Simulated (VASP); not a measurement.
Output of a VASP run:

OSZICAR:
```
...
DAV:  12    -0.691253749921E+01    0.17184E-04   -0.21605E-04   680   0.999E-02    0.206E-02
DAV:  13    -0.691255272629E+01   -0.15227E-04   -0.29128E-05   680   0.329E-02    0.237E-02
DAV:  14    -0.691255299110E+01   -0.26480E-06   -0.18453E-06   568   0.131E-02
   1 F= 0.10402066E+02 E0= 0.10402066E+02  d E =0.104021E+02
       N       E                     dE             d eps       ncg     rms          rms(c)
DAV:   1    -0.135460041421E+02   -0.66335E+01   -0.31865E+02   656   0.192E+02    0.476E+01
DAV:   2    -0.384820336945E+01    0.96978E+01   -0.21247E+01   568   0.498E+01    0.963E+00
DAV:   3    -0.169563528006E+01    0.21526E+01   -0.73324E+00   888   0.224E+01    0.710E+00
DAV:   4    -0.169604760407E+01   -0.41232E-03   -0.83926E-01   888   0.520E+00    0.419E+00
DAV:   5    -0.179334082706E+01   -0.97293E-01   -0.32105E-01   824   0.232E+00    0.125E+00
DAV:   6    -0.180225385044E+01   -0.89130E-02   -0.12131E-02   728   0.837E-01    0.317E-01
DAV:   7    -0.180163956694E+01    0.61428E-03   -0.37850E-03   928   0.542E-01    0.127E-01
DAV:   8    -0.180164837661E+01   -0.88097E-05   -0.37165E-04   600   0.187E-01    0.876E-02
DAV:   9    -0.180164967820E+01   -0.13016E-05   -0.12966E-04   960   0.861E-02    0.292E-02
DAV:  10    -0.180164944863E+01    0.22958E-06   -0.49593E-06   576   0.142E-02
   2 F= 0.11117692E+02 E0= 0.11117692E+02  d E =0.715625E+00
       N       E                     dE             d eps       ncg     rms          rms(c)
DAV:   1    -0.933309670431E+01   -0.75314E+01   -0.11821E+02   560   0.118E+02    0.237E+01
DAV:   2    -0.681952002559E+01    0.25136E+01   -0.12459E+01   848   0.333E+01    0.114E+01
DAV:   3    -0.573154662231E+01    0.10880E+01   -0.16028E+00   872   0.109E+01    0.110E+01
DAV:   4    -0.556216420708E+01    0.16938E+00   -0.69757E-01   904   0.501E+00    0.516E+00
DAV:   5    -0.556717754280E+01   -0.50133E-02   -0.34602E-01   952   0.352E+00    0.725E-01
DAV:   6    -0.556745964145E+01   -0.28210E-03   -0.42641E-03   664   0.496E-01    0.834E-01
DAV:   7    -0.556969395299E+01   -0.22343E-02   -0.51817E-03   600   0.420E-01    0.353E-01
DAV:   8    -0.556946060000E+01    0.23335E-03   -0.10764E-03   808   0.167E-01    0.122E-01
DAV:   9    -0.556938044241E+01    0.80158E-04   -0.15422E-04   832   0.683E-02    0.546E-02
DAV:  10    -0.556934192984E+01    0.38513E-04   -0.92195E-05   864   0.631E-02    0.508E-02
DAV:  11    -0.556934674208E+01   -0.48122E-05   -0.33787E-05   656   0.291E-02    0.205E-02
DAV:  12    -0.556934862908E+01   -0.18870E-05   -0.16636E-06   408   0.105E-02    0.122E-02
DAV:  13    -0.556935065201E+01   -0.20229E-05   -0.68393E-07   424   0.788E-03    0.442E-03
DAV:  14    -0.556935045163E+01    0.20038E-06   -0.76001E-08   328   0.297E-03
   3 F= 0.10090384E+02 E0= 0.10090384E+02  d E =-.311683E+00
       N       E                     dE             d eps       ncg     rms          rms(c)
DAV:   1    -0.548758880794E+01    0.81762E-01   -0.10463E-01   624   0.351E+00    0.481E-01
DAV:   2    -0.548494396161E+01    0.26448E-02   -0.93556E-03   728   0.982E-01    0.219E-01
DAV:   3    -0.548391793218E+01    0.10260E-02   -0.33803E-03   872   0.514E-01    0.191E-01
DAV:   4    -0.548399889892E+01   -0.80967E-04   -0.25721E-04   624   0.122E-01    0.724E-02
DAV:   5    -0.548402499382E+01   -0.26095E-04   -0.24193E-04   968   0.916E-02    0.282E-02
DAV:   6    -0.548402522463E+01   -0.23081E-06   -0.33110E-06   664   0.154E-02
   4 F= 0.10089329E+02 E0= 0.10089329E+02  d E =-.312738E+00
```

File OUTCAR:
```
------------------------ aborting loop because EDIFF is reached ----------------------------------------
  FORCE on cell =-STRESS in cart. coord.  units (eV):
  Direction    XX          YY          ZZ          XY          YZ          ZX
  --------------------------------------------------------------------------------------
  Total       15.5484060     15.5484060     15.5484060     -0.0000000      0.0000000      0.0000000
  in kB      449.2791183    449.2791183    449.2791183     -0.0000000      0.0000000      0.0000000
  external PRESSURE =      -0.7208817 kB  Pullay stress =     450.0000000 kB
  volume of cell :       55.45
      direct lattice vectors                 reciprocal lattice vectors
    -0.000000000  3.026565487  3.026565487    -0.165203761  0.165203761  0.165203761
     3.026565487 -0.000000000  3.026565487     0.165203761 -0.165203761  0.165203761
     3.026565487  3.026565487  0.000000000     0.165203761  0.165203761 -0.165203761
  FREE ENERGIE OF THE ION-ELECTRON SYSTEM (eV)
  ---------------------------------------------------
  free  energy   TOTEN  =        -5.4840252246 eV

  energy  without entropy=       -5.4840252246  energy(sigma->0) =       -5.48402522
  enthalpy is  TOTEN    =        10.0893286760 eV   P V=       15.5733539006

 reached required accuracy - stopping structural energy minimisation
```
(Selected blocks of OUTCAR.)

### POSCAR
```
K2S
1
    0.0000000000     3.1354051940     3.1354051940
    3.1354051940     0.0000000000     3.1354051940
    3.1354051940     3.1354051940     0.0000000000
K S
2 1
Direct
  0.2500000000   0.2500000000   0.2500000000
  0.7500000000   0.7500000000   0.7500000000
  0.0000000000   0.0000000000   0.0000000000
```

**Question.** Write an INCAR and KPOINTS that could have produced this output.

**Answer.** Several could match; the one computed here: the input of the run itself, PBE GGA, plane waves, VASP's PBE PAW potentials (set 64).

INCAR:
```
# general
SYSTEM  = K2S
PREC    = Accurate
ENCUT   = 500   # plane-wave cut-off (eV)
LREAL   = .FALSE.   # projection in real space or not
LASPH   = .TRUE.   # aspherical one-centre terms

# electronic loop
EDIFF   = 1E-6
NELM    = 100
ALGO    = Normal   # blocked Davidson

# smearing
ISMEAR  = 0   # Gaussian
SIGMA   = 0.05

# functional
GGA     = PE

# ions
IBRION  = 2   # conjugate gradients
NSW     = 40   # most ionic steps
ISIF    = 3
EDIFFG  = -0.02
PSTRESS = 450

# output
LWAVE   = .FALSE.
LCHARG  = .FALSE.
```

**KPOINTS**
```
Automatic mesh
0
Gamma
6 6 6
0 0 0
```

POTCAR, in this order: K_sv S (PBE.64 set). Program: vasp_std.

Energy and stress use the plane-wave basis of the starting cell.

The compound is K2S in the antifluorite structure. This run relaxes it under an external pressure of 45 GPa. Symmetry was kept, so distortions that lower it aren't found.
